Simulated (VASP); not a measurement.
# CuRhO2 (space group R-3m): computed properties

These are PBEsol GGA, VASP's PBE PAW potentials (set 64) (plane waves; VASP 6.6.1) values and carry that method's errors.

```
Item                                                                                                  Value
---------------------------------------------  ------------------------------------------------------------
space group                                                                                      R-3m (166)
cell                                           a = b = 3.0677 Å, c = 16.9744 Å, α = β = 90.00°, γ = 120.00°
volume per atom                                                                               11.53 Å³/atom
band gap (over mesh and band path)                                                                  0.66 eV
smallest direct gap (over mesh and band path)                                                       1.03 eV
density                                                                                          7.15 g/cm³
```

```
CELL_PARAMETERS angstrom
      1.53383     0.88555     5.65813
     -1.53383     0.88555     5.65813
      0.00000    -1.77111     5.65813
ATOMIC_POSITIONS crystal
  Cu 0.00000 0.00000 0.00000
  Rh 0.50000 0.50000 0.50000
  O  0.89234 0.89234 0.89234
  O  0.10766 0.10766 0.10766
```

The structure comes from a computed database's CuRhO2 entry (R-3m); how it stands against other phases isn't given here. It was relaxed first. Symmetry was kept, so distortions that lower it aren't found.
